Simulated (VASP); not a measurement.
# Nd4S (Pm-3m) in VASP: a series of runs

Nd4S is run at these levels: PBE; tasks: single point, relaxation of cell and atoms.

Program: VASP 6.6.1. These are calculated values, not measurements. Logs are shortened: lines on timing, memory, paths and dates and some standing lists are left out, and cuts for length are marked.

### Step 1. The cell of the first run

It takes space group Pm-3m (No. 221, cubic). Conventional cell: a = 5.043 Å, b = 5.043 Å, c = 5.043 Å, α = 90.00°, β = 90.00°, γ = 90.00°. Within 3.3 Å of Nd (site symmetry m-3m) lie 6 Nd at 2.52 Å. Nd (site symmetry 4/mmm) has 2 Nd at 2.52 Å within 3.3 Å. S (site symmetry m-3m) has 20 Nd at 3.57 to 4.37 Å within 4.7 Å.

The cell was built from a structure type or drawn by symmetry, and may not be a known phase.

### Step 2. Single point, PBE

Contents of INCAR:

```
SYSTEM = Nd4S
ALGO = Normal
EDIFF = 1E-6
ENCUT = 500
GGA = PE
GGA_COMPAT = .FALSE.
ISIF = 2
ISMEAR = 0
LASPH = .TRUE.
LCHARG = .FALSE.
LMAXMIX = 6
LREAL = .FALSE.
LWAVE = .FALSE.
NBANDS = 33
NELM = 200
PREC = Accurate
SIGMA = 0.1
```

Contents of KPOINTS:

```
k-points
0
G
  4 4 4
  0 0 0
```

Contents of POSCAR:

```
Nd4S
1.0
    5.0426750600      0.0000000000      0.0000000000
    0.0000000000      5.0426750600      0.0000000000
    0.0000000000      0.0000000000      5.0426750600
Nd S
4 1
Direct
    0.5000000000      0.5000000000      0.5000000000
    0.0000000000      0.5000000000      0.5000000000
    0.5000000000      0.0000000000      0.5000000000
    0.5000000000      0.5000000000      0.0000000000
    0.0000000000      0.0000000000      0.0000000000
```

Potentials or basis: VASP PAW PBE potentials, release 64 (Nd_3, S), 4f in core.

Launch:

```sh
$ cat potpaw_PBE.64/Nd_3/POTCAR potpaw_PBE.64/S/POTCAR > POTCAR
$ mpirun -np 1 vasp_std > vasp.out
```

OUTCAR:

```text
SYSTEM = Nd4S
   EDIFF = 1E-6
   ENCUT = 500
   GGA = PE
   ISIF = 2
   ISMEAR = 0
   LASPH = .TRUE.
   LREAL = .FALSE.
   NELM = 200
   PREC = Accurate

 ion  position               nearest neighbor table
   1  0.500  0.500  0.500-   2 2.52   3 2.52   4 2.52   4 2.52   3 2.52   2 2.52
   2  0.000  0.500  0.500-   1 2.52   1 2.52   4 3.57   4 3.57   3 3.57   3 3.57   3 3.57   4 3.57
                             4 3.57   3 3.57
   3  0.500  0.000  0.500-   1 2.52   1 2.52   4 3.57   4 3.57   2 3.57   2 3.57   4 3.57   4 3.57
                             2 3.57   2 3.57
   4  0.500  0.500  0.000-   1 2.52   1 2.52   3 3.57   2 3.57   2 3.57   3 3.57   3 3.57   3 3.57
                             2 3.57   2 3.57
   5  0.000  0.000  0.000-

  LATTYP: Found a simple cubic cell.
 ALAT       =     5.0426750600

  Lattice vectors:

 A1 = (   5.0426750600,   0.0000000000,   0.0000000000)
 A2 = (   0.0000000000,   5.0426750600,   0.0000000000)
 A3 = (   0.0000000000,   0.0000000000,   5.0426750600)

Analysis of symmetry for initial positions (statically):
=====================================================================
 Subroutine PRICEL returns:
 Original cell was already a primitive cell.

 Routine SETGRP: Setting up the symmetry group for a
 simple cubic supercell.

 Subroutine GETGRP returns: Found 48 space group operations
 (whereof 48 operations were pure point group operations)
 out of a pool of 48 trial point group operations.

The static configuration has the point symmetry O_h .

Analysis of symmetry for dynamics (positions and initial velocities):
=====================================================================
 Subroutine PRICEL returns:
 Original cell was already a primitive cell.

 Routine SETGRP: Setting up the symmetry group for a
 simple cubic supercell.

 Subroutine GETGRP returns: Found 48 space group operations
 (whereof 48 operations were pure point group operations)
 out of a pool of 48 trial point group operations.

The dynamic configuration has the point symmetry O_h .

 Subroutine INISYM returns: Found 48 space group operations
 (whereof 48 operations are pure point group operations),
 and found     1 'primitive' translations

----------------------------------------------------------------------------------------

                                     Primitive cell

  volume of cell :     128.2280

  direct lattice vectors                    reciprocal lattice vectors
     5.042675060  0.000000000  0.000000000     0.198307444  0.000000000  0.000000000
     0.000000000  5.042675060  0.000000000     0.000000000  0.198307444  0.000000000
     0.000000000  0.000000000  5.042675060     0.000000000  0.000000000  0.198307444

  length of vectors
     5.042675060  5.042675060  5.042675060     0.198307444  0.198307444  0.198307444

  position of ions in fractional coordinates (direct lattice)
     0.500000000  0.500000000  0.500000000
     0.000000000  0.500000000  0.500000000
     0.500000000  0.000000000  0.500000000
     0.500000000  0.500000000  0.000000000
     0.000000000  0.000000000  0.000000000

  ion indices of the primitive-cell ions
   primitive index   ion index
                 1           1
                 2           2
                 3           3
                 4           4
                 5           5

----------------------------------------------------------------------------------------

 KPOINTS: k-points

Automatic generation of k-mesh.
 Grid dimensions read from file:
 generate k-points for:    4    4    4

 Generating k-lattice:

  Cartesian coordinates                     Fractional coordinates (reciprocal lattice)
     0.049576861  0.000000000  0.000000000     0.250000000  0.000000000  0.000000000
     0.000000000  0.049576861  0.000000000     0.000000000  0.250000000  0.000000000
     0.000000000  0.000000000  0.049576861     0.000000000  0.000000000  0.250000000

  Length of vectors
     0.049576861  0.049576861  0.049576861

  Shift w.r.t. Gamma in fractional coordinates (k-lattice)
     0.000000000  0.000000000  0.000000000

 Subroutine IBZKPT returns following result:
 ===========================================

 Found     10 irreducible k-points:

 Following reciprocal coordinates:
            Coordinates               Weight
  0.000000  0.000000  0.000000      1.000000
  0.250000  0.000000  0.000000      6.000000
  0.500000  0.000000  0.000000      3.000000
  0.250000  0.250000  0.000000     12.000000
  0.500000  0.250000  0.000000     12.000000
  0.500000  0.500000  0.000000      3.000000
  0.250000  0.250000  0.250000      8.000000
  0.500000  0.250000  0.250000     12.000000
  0.500000  0.500000  0.250000      6.000000
  0.500000  0.500000  0.500000      1.000000
   k-points           NKPTS =     10   k-points in BZ     NKDIM =     10   number of bands    NBANDS=     33
   number of dos      NEDOS =    301   number of ions     NIONS =      5
   total plane-waves  NPLWV =  64000
   dimension x,y,z NGX =    40 NGY =   40 NGZ =   40
   dimension x,y,z NGXF=    80 NGYF=   80 NGZF=   80
   ions per type =               4   1
   NGX,Y,Z   is equivalent  to a cutoff of  13.19, 13.19, 13.19 a.u.
   NGXF,Y,Z  is equivalent  to a cutoff of  26.37, 26.37, 26.37 a.u.
 SYSTEM =  Nd4S
   PREC   = accura    normal or accurate (medium, high low for compatibility)
   ISTART =      0    job   : 0-new  1-cont  2-samecut
   ICHARG =      2    charge: 1-file 2-atom 10-const
   ISPIN  =      1    spin polarized calculation?
   LNONCOLLINEAR =      F non collinear calculations
   LSORBIT =      F    spin-orbit coupling
   LASPH  =      T    aspherical Exc in radial PAW
   ENCUT  =  500.0 eV  36.75 Ry    6.06 a.u.   9.19  9.19  9.19*2*pi/ulx,y,z
   NELM   =    200;   NELMIN=  2; NELMDL= -5     # of ELM steps
   EDIFF  = 0.1E-05   stopping-criterion for ELM
   LREAL  =      F    real-space projection
   EDIFFG = 0.1E-04   stopping-criterion for IOM
   NSW    =      0    number of steps for IOM
   IBRION =     -1    ionic relax: 0-MD 1-quasi-New 2-CG
   NFREE  =      0    steps in history (QN), initial steepest desc. (CG)
   ISIF   =      2    stress and relaxation
   ISYM   =      2    0-nonsym 1-usesym 2-fastsym
   POTIM  = 0.5000    time-step for ionic-motion
   TEBEG  =    0.0;   TEEND  =   0.0 temperature during run
   PSTRESS=    0.0 pullay stress
   NELECT =      50.0000    total number of electrons
   NUPDOWN=      -1.0000    fix difference up-down
   EMIN   =  10.00;   EMAX   =-10.00  energy-range for DOS
   EFERMI =   0.00;   METHOD = LEGACY
   ISMEAR =     0;   SIGMA  =   0.10  broadening in eV -4-tet -1-fermi 0-gaus
   EFERMI_NEDOS =   21; number of points for ismear=-14 and -15
   IALGO  =     38    algorithm
   IMIX   =      4    mixing-type and parameters
     AMIX     =   0.40;   BMIX     =  1.00
     AMIX_MAG =   1.60;   BMIX_MAG =  1.00
  volume/ion in A,a.u.               =      25.65       173.07
  Fermi-wavevector in a.u.,A,eV,Ry     =   1.196017  2.260144 19.462529  1.430456
  Thomas-Fermi vector in A             =   2.331967
   LORBIT       =      0    0 simple, 1 ext, 2 COOP (PROOUT), +10 PAW based schemes
   GGA     = PE    functional components
   LHFCALC =     F    Hartree Fock is set to
   AEXX    =    0.0000 exact exchange contribution
   IVDW    =     0    specifies the selected vdW correction
   LEPSILON=     F    determine dielectric tensor
   LRPA    =     F    only Hartree local field effects (RPA)
 non-spin polarized calculation
 Gauss-broadening in eV      SIGMA  =   0.10
  energy-cutoff  :      500.00
  volume of cell :      128.23
 maximum number of plane-waves:      3294
 NGX is ok and might be reduce to    40
   NGX = 19   NGY = 19   NGZ = 19

 number of electron      49.9999999 magnetization

 Free energy of the ion-electron system (eV)
  ---------------------------------------------------
  ext. energy  EPLUGINS =         0.00000000
  ---------------------------------------------------
  free energy    TOTEN  =       -15.93611442 eV

  energy without entropy =      -15.90561752  energy(sigma->0) =      -15.92086597

 E-fermi :   5.1837     XC(G=0): -10.3994

 val. band max:        5.1724042343   @ k =   0.5000   0.5000   0.2500
 cond. band min:       5.2189077185   @ k =   0.5000   0.2500   0.0000
 fundamental gap:      0.0465034841
 Fermi energy:         5.1836621617

 k-point     1 :       0.0000    0.0000    0.0000
  band No.  band energies     occupation
      1     -34.4267      2.00000
      2     -33.0498      2.00000
      3     -33.0498      2.00000
      4     -31.5127      2.00000
      5     -18.1523      2.00000
      6     -18.1523      2.00000
[... 25 lines left out ...]
     32       7.2831      0.00000
     33      10.7166      0.00000

 k-point     2 :       0.2500    0.0000    0.0000
  band No.  band energies     occupation
      1     -34.3170      2.00000
      2     -33.0941      2.00000
      3     -33.0496      2.00000
      4     -31.6637      2.00000
      5     -18.1256      2.00000
      6     -18.1256      2.00000
[... 25 lines left out ...]
     32       7.8025      0.00000
     33       8.2208      0.00000

 k-point     3 :       0.5000    0.0000    0.0000
  band No.  band energies     occupation
      1     -34.1854      2.00000
      2     -33.1593      2.00000
      3     -33.0493      2.00000
      4     -31.8126      2.00000
      5     -18.0982      2.00000
      6     -18.0982      2.00000
[... 25 lines left out ...]
     32       7.6932      0.00000
     33       7.8619      0.00000

 k-point     4 :       0.2500    0.2500    0.0000
  band No.  band energies     occupation
      1     -34.1966      2.00000
      2     -33.1048      2.00000
      3     -33.0772      2.00000
      4     -31.8308      2.00000
      5     -18.0987      2.00000
      6     -17.2764      2.00000
[... 169 lines left out ...]
     32       7.7158      0.00000
     33       7.8817      0.00000

 k-point     9 :       0.5000    0.5000    0.2500
  band No.  band energies     occupation
      1     -33.6578      2.00000
      2     -33.1583      2.00000
      3     -33.1583      2.00000
      4     -32.4829      2.00000
      5     -17.1489      2.00000
      6     -15.0551      2.00000
[... 25 lines left out ...]
     32       7.9870      0.00000
     33       8.1609      0.00000

 k-point    10 :       0.5000    0.5000    0.5000
  band No.  band energies     occupation
      1     -33.1579      2.00000
      2     -33.1579      2.00000
      3     -33.1579      2.00000
      4     -33.0647      2.00000
      5     -15.0540      2.00000
      6     -15.0540      2.00000
[... 25 lines left out ...]
     32       8.4697      0.00000
     33      10.2436      0.00000

------------------------ aborting loop because EDIFF is reached ----------------------------------------

  FORCE on cell =-STRESS in cart. coord.  units (eV):
  Direction    XX          YY          ZZ          XY          YZ          ZX
  --------------------------------------------------------------------------------------
  -------------------------------------------------------------------------------------
  Total       20.1188638     20.1188638     20.1188638      0.0000000      0.0000000     -0.0000000
  in kB      251.3802077    251.3802077    251.3802077      0.0000000      0.0000000     -0.0000000
  external PRESSURE =     251.3802077 kB  Pullay stress =       0.0000000 kB

 VOLUME and BASIS-vectors are now :
 -----------------------------------------------------------------------------
  energy-cutoff  :      500.00
  volume of cell :      128.23
      direct lattice vectors                 reciprocal lattice vectors
     5.042675060  0.000000000  0.000000000     0.198307444  0.000000000  0.000000000
     0.000000000  5.042675060  0.000000000     0.000000000  0.198307444  0.000000000
     0.000000000  0.000000000  5.042675060     0.000000000  0.000000000  0.198307444

 POSITION                                       TOTAL-FORCE (eV/Angst)
 -----------------------------------------------------------------------------------
      2.52134      2.52134      2.52134         0.000000      0.000000      0.000000
      0.00000      2.52134      2.52134         0.000000      0.000000      0.000000
      2.52134      0.00000      2.52134         0.000000      0.000000      0.000000
      2.52134      2.52134      0.00000         0.000000      0.000000      0.000000
      0.00000      0.00000      0.00000         0.000000      0.000000      0.000000
 -----------------------------------------------------------------------------------
    total drift:                                0.000000     -0.000000     -0.000000

  FREE ENERGIE OF THE ION-ELECTRON SYSTEM (eV)
  ---------------------------------------------------
  free  energy   TOTEN  =       -15.9361144194 eV

  energy  without entropy=      -15.9056175237  energy(sigma->0) =      -15.92086597
```

It took 52 s on 1 thread of Intel Xeon 6975P-C (Granite Rapids), shared host; peak memory 0.25 GiB.

Results:

```
Free energy            : -15.9361 eV
Pressure               : 25.1 GPa
Band gap on the k mesh : zero (bands 25 and 26 overlap by 2.12 eV)
```

Caveat: the cell stands under pressure; spin-orbit coupling is left out, which moves the levels of the heavy elements; the 4f electrons are frozen in the core, so they carry no moment and show no levels; the run has no spin polarisation. Spin polarisation is off, so any magnetic state and its effect on volume and gap are missing.

[end of part 1 of 2]
